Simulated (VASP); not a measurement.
# LaBi (I-4m2) in VASP: further runs, part 2 of 2

VASP 6.6.1. Earlier steps stand in the parts before.

## 3. Single point, r2SCAN (uniaxial z strain +5.3%)

POSCAR reads:

```
LaBi
1.0
    0.0000000000      3.6940207773      3.8912814868
    3.6940207773      0.0000000000      3.8912814868
    3.6940207773      3.6940207773      0.0000000000
La Bi
1 1
Direct
    0.0000000000      0.0000000000      0.0000000000
    0.2500000000      0.2500000000      0.2500000000
```

INCAR.step1 reads:

```
SYSTEM = LaBi
PREC = Accurate ; ENCUT = 550
ISMEAR = 0 ; SIGMA = 0.01
LREAL = .False. ; LASPH = .True.
NELM = 200 ; NBANDS = 20
GGA = PE ; ALGO = Normal
EDIFF = 1E-5 ; LWAVE = .True.
LCHARG = .False. ; GGA_COMPAT = .False.
LMAXMIX = 6
```

INCAR.step2 reads:

```
SYSTEM = LaBi
PREC = Accurate ; ENCUT = 550
EDIFF = 1E-6 ; ISMEAR = 0
SIGMA = 0.01 ; LREAL = .False.
LASPH = .True. ; NELM = 200
ALGO = Normal ; ISIF = 2
LWAVE = .False. ; LCHARG = .False.
METAGGA = R2SCAN ; LMIXTAU = .True.
NBANDS = 20 ; ISTART = 1
GGA_COMPAT = .False. ; LMAXMIX = 6
```

KPOINTS reads:

```
regular mesh
0
Gamma
  6 6 6
  0 0 0
```

Potentials or basis: VASP PAW PBE potentials, release 64 (La, Bi_d).

Run with:

```bash
$ cat potpaw_PBE.64/La/POTCAR potpaw_PBE.64/Bi_d/POTCAR > POTCAR
$ cp INCAR.step1 INCAR
$ mpirun -np 1 vasp_std > vasp.out
$ cp INCAR.step2 INCAR
$ mpirun -np 1 vasp_std > vasp.out
```

OUTCAR:

```text
SYSTEM = LaBi
   PREC = Accurate
   ENCUT = 550
   EDIFF = 1E-6
   ISMEAR = 0
   LREAL = .False.
   LASPH = .True.
   NELM = 200
   ISIF = 2
   METAGGA = R2SCAN
   ISTART = 1

 ion  position               nearest neighbor table
   1  0.000  0.000  0.000-   2 3.26   2 3.26   2 3.26   2 3.26
   2  0.250  0.250  0.250-   1 3.26   1 3.26   1 3.26   1 3.26

  LATTYP: Found a body centered tetragonal cell.
 ALAT       =     5.2241342829
 C/A-ratio  =     1.4897325666

  Lattice vectors:

 A1 = (  -3.6940207773,   0.0000000000,   3.8912814868)
 A2 = (   3.6940207773,   0.0000000000,   3.8912814868)
 A3 = (   0.0000000000,   3.6940207773,  -3.8912814868)

Analysis of symmetry for initial positions (statically):
=====================================================================
 Subroutine PRICEL returns:
 Original cell was already a primitive cell.

 Routine SETGRP: Setting up the symmetry group for a
 body centered tetragonal supercell.

 Subroutine GETGRP returns: Found  8 space group operations
 (whereof  8 operations were pure point group operations)
 out of a pool of 16 trial point group operations.

The static configuration has the point symmetry D_2d.

Analysis of symmetry for dynamics (positions and initial velocities):
=====================================================================
 Subroutine PRICEL returns:
 Original cell was already a primitive cell.

 Routine SETGRP: Setting up the symmetry group for a
 body centered tetragonal supercell.

 Subroutine GETGRP returns: Found  8 space group operations
 (whereof  8 operations were pure point group operations)
 out of a pool of 16 trial point group operations.

The dynamic configuration has the point symmetry D_2d.

 Subroutine INISYM returns: Found  8 space group operations
 (whereof  8 operations are pure point group operations),
 and found     1 'primitive' translations

----------------------------------------------------------------------------------------

                                     Primitive cell

  volume of cell :     106.1992

  direct lattice vectors                    reciprocal lattice vectors
     0.000000000  3.694020777  3.891281487    -0.135353868  0.135353868  0.128492375
     3.694020777  0.000000000  3.891281487     0.135353868 -0.135353868  0.128492375
     3.694020777  3.694020777  0.000000000     0.135353868  0.135353868 -0.128492375

  length of vectors
     5.365432053  5.365432053  5.224134283     0.230546372  0.230546372  0.230546372

  position of ions in fractional coordinates (direct lattice)
     0.000000000  0.000000000  0.000000000
     0.250000000  0.250000000  0.250000000

  ion indices of the primitive-cell ions
   primitive index   ion index
                 1           1
                 2           2

----------------------------------------------------------------------------------------

 KPOINTS: regular mesh

Automatic generation of k-mesh.
 Grid dimensions read from file:
 generate k-points for:    6    6    6

 Generating k-lattice:

  Cartesian coordinates                     Fractional coordinates (reciprocal lattice)
    -0.022558978  0.022558978  0.021415396     0.166666667 -0.000000000  0.000000000
     0.022558978 -0.022558978  0.021415396    -0.000000000  0.166666667  0.000000000
     0.022558978  0.022558978 -0.021415396     0.000000000  0.000000000  0.166666667

  Length of vectors
     0.038424395  0.038424395  0.038424395

  Shift w.r.t. Gamma in fractional coordinates (k-lattice)
     0.000000000  0.000000000  0.000000000

 Subroutine IBZKPT returns following result:
 ===========================================

 Found     30 irreducible k-points:

 Following reciprocal coordinates:
            Coordinates               Weight
  0.000000  0.000000  0.000000      1.000000
  0.166667  0.000000  0.000000      8.000000
  0.333333  0.000000  0.000000      8.000000
  0.500000  0.000000  0.000000      4.000000
  0.166667  0.166667  0.000000      2.000000
  0.333333  0.166667  0.000000      8.000000
[... 16 lines left out ...]
  0.333333  0.000000  0.333333      4.000000
  0.500000  0.000000  0.333333     16.000000
 [... further k-points ...]
   k-points           NKPTS =     30   k-points in BZ     NKDIM =     30   number of bands    NBANDS=     20
   number of dos      NEDOS =    301   number of ions     NIONS =      2
   total plane-waves  NPLWV =  70560
   dimension x,y,z NGX =    42 NGY =   42 NGZ =   40
   dimension x,y,z NGXF=    84 NGYF=   84 NGZF=   80
   ions per type =               1   1
   NGX,Y,Z   is equivalent  to a cutoff of  13.01, 13.01, 12.73 a.u.
   NGXF,Y,Z  is equivalent  to a cutoff of  26.03, 26.03, 25.46 a.u.
 SYSTEM =  LaBi
   PREC   = accura    normal or accurate (medium, high low for compatibility)
   ISTART =      1    job   : 0-new  1-cont  2-samecut
   ICHARG =      0    charge: 1-file 2-atom 10-const
   ISPIN  =      1    spin polarized calculation?
   LNONCOLLINEAR =      F non collinear calculations
   LSORBIT =      F    spin-orbit coupling
   LASPH  =      T    aspherical Exc in radial PAW
   ENCUT  =  550.0 eV  40.42 Ry    6.36 a.u.  10.26 10.26  9.99*2*pi/ulx,y,z
   NELM   =    200;   NELMIN=  2; NELMDL=  0     # of ELM steps
   EDIFF  = 0.1E-05   stopping-criterion for ELM
   LREAL  =      F    real-space projection
   EDIFFG = 0.1E-04   stopping-criterion for IOM
   NSW    =      0    number of steps for IOM
   IBRION =     -1    ionic relax: 0-MD 1-quasi-New 2-CG
   NFREE  =      0    steps in history (QN), initial steepest desc. (CG)
   ISIF   =      2    stress and relaxation
   ISYM   =      2    0-nonsym 1-usesym 2-fastsym
   POTIM  = 0.5000    time-step for ionic-motion
   TEBEG  =    0.0;   TEEND  =   0.0 temperature during run
   PSTRESS=    0.0 pullay stress
   NELECT =      26.0000    total number of electrons
   NUPDOWN=      -1.0000    fix difference up-down
   EMIN   =  10.00;   EMAX   =-10.00  energy-range for DOS
   EFERMI =   0.00;   METHOD = LEGACY
   ISMEAR =     0;   SIGMA  =   0.01  broadening in eV -4-tet -1-fermi 0-gaus
   EFERMI_NEDOS =   21; number of points for ismear=-14 and -15
   IALGO  =     38    algorithm
   IMIX   =      4    mixing-type and parameters
     AMIX     =   0.40;   BMIX     =  1.00
     AMIX_MAG =   1.60;   BMIX_MAG =  1.00
  volume/ion in A,a.u.               =      53.10       358.33
  Fermi-wavevector in a.u.,A,eV,Ry     =   1.024139  1.935342 14.270612  1.048860
  Thomas-Fermi vector in A             =   2.157910
   LORBIT       =      0    0 simple, 1 ext, 2 COOP (PROOUT), +10 PAW based schemes
   METAGGA = R2SCAN    functional components
   LHFCALC =     F    Hartree Fock is set to
   AEXX    =    0.0000 exact exchange contribution
   IVDW    =     0    specifies the selected vdW correction
   LEPSILON=     F    determine dielectric tensor
   LRPA    =     F    only Hartree local field effects (RPA)
 non-spin polarized calculation
 Gauss-broadening in eV      SIGMA  =   0.01
  energy-cutoff  :      550.00
  volume of cell :      106.20
 maximum number of plane-waves:      3130
 NGX is ok and might be reduce to    42
   NGX = 21   NGY = 21   NGZ = 19

 number of electron      26.0000001 magnetization

 Free energy of the ion-electron system (eV)
  ---------------------------------------------------
  ext. energy  EPLUGINS =         0.00000000
  ---------------------------------------------------
  free energy    TOTEN  =       -89.74374128 eV

  energy without entropy =      -89.74374128  energy(sigma->0) =      -89.74374128

 E-fermi :   3.0693     XC(G=0):  -8.0869

 val. band max:        2.9377790438   @ k =   0.5000   0.5000   0.0000
 cond. band min:       4.3695245607   @ k =   0.5000   0.5000   0.0000
 fundamental gap:      1.4317455169
 Fermi energy:         3.0692863223

 k-point     1 :       0.0000    0.0000    0.0000
  band No.  band energies     occupation
      1     -31.0803      2.00000
      2     -18.4805      2.00000
      3     -18.4805      2.00000
      4     -18.4758      2.00000
      5     -18.4352      2.00000
      6     -18.4319      2.00000
[... 12 lines left out ...]
     19       5.2849      0.00000
     20       5.2849      0.00000

 k-point     2 :       0.1667    0.0000    0.0000
  band No.  band energies     occupation
      1     -31.0797      2.00000
      2     -18.4791      2.00000
      3     -18.4775      2.00000
      4     -18.4719      2.00000
      5     -18.4352      2.00000
      6     -18.4321      2.00000
[... 498 lines left out ...]
 k-point    24 :       0.5000    0.0000    0.3333
  band No.  band energies     occupation
      1     -31.0773      2.00000
      2     -18.4728      2.00000
      3     -18.4659      2.00000
      4     -18.4561      2.00000
      5     -18.4357      2.00000
      6     -18.4326      2.00000
[... 12 lines left out ...]
     19       5.2882      0.00000
     20       5.3179      0.00000

 [... further k-points ...]
[... 5 lines left out ...]
  --------------------------------------------------------------------------------------
  -------------------------------------------------------------------------------------
  Total       -1.0058647     -1.0058647     -1.2206829      0.0000000      0.0000000      0.0000000
  in kB      -15.1750046    -15.1750046    -18.4158650      0.0000000      0.0000000      0.0000000
  external PRESSURE =     -16.2552914 kB  Pullay stress =       0.0000000 kB

 VOLUME and BASIS-vectors are now :
 -----------------------------------------------------------------------------
  energy-cutoff  :      550.00
  volume of cell :      106.20
      direct lattice vectors                 reciprocal lattice vectors
     0.000000000  3.694020777  3.891281487    -0.135353868  0.135353868  0.128492375
     3.694020777  0.000000000  3.891281487     0.135353868 -0.135353868  0.128492375
     3.694020777  3.694020777  0.000000000     0.135353868  0.135353868 -0.128492375

 POSITION                                       TOTAL-FORCE (eV/Angst)
 -----------------------------------------------------------------------------------
      0.00000      0.00000      0.00000         0.000000      0.000000      0.000000
      1.84701      1.84701      1.94564         0.000000     -0.000000     -0.000000
 -----------------------------------------------------------------------------------
    total drift:                               -0.000001     -0.000001     -0.000005

  FREE ENERGIE OF THE ION-ELECTRON SYSTEM (eV)
  ---------------------------------------------------
  free  energy   TOTEN  =       -89.7437412825 eV

  energy  without entropy=      -89.7437412825  energy(sigma->0) =      -89.74374128
```

It took 7.6 min on 1 thread of Intel Xeon (Emerald Rapids), shared host; peak memory 0.33 GiB.

What came out:

| Item | Value |
| --- | --- |
| Free energy | -89.7437 eV |
| Pressure | -1.6 GPa |
| Band gap on the k mesh | 1.43 eV |

Stress tensor (GPa, compression positive):
```
-1.52  0.00  0.00
 0.00 -1.52  0.00
 0.00  0.00 -1.84
```

Caveat: the cell differs from its parent crystal (uniaxial z strain +5.3%); the structure was generated, so it needn't be the stable form of LaBi; the PAW data sets were made with another functional, which shifts forces and pressure a little; spin-orbit coupling is left out, which moves the levels of the heavy elements. A k mesh can miss the band edges.
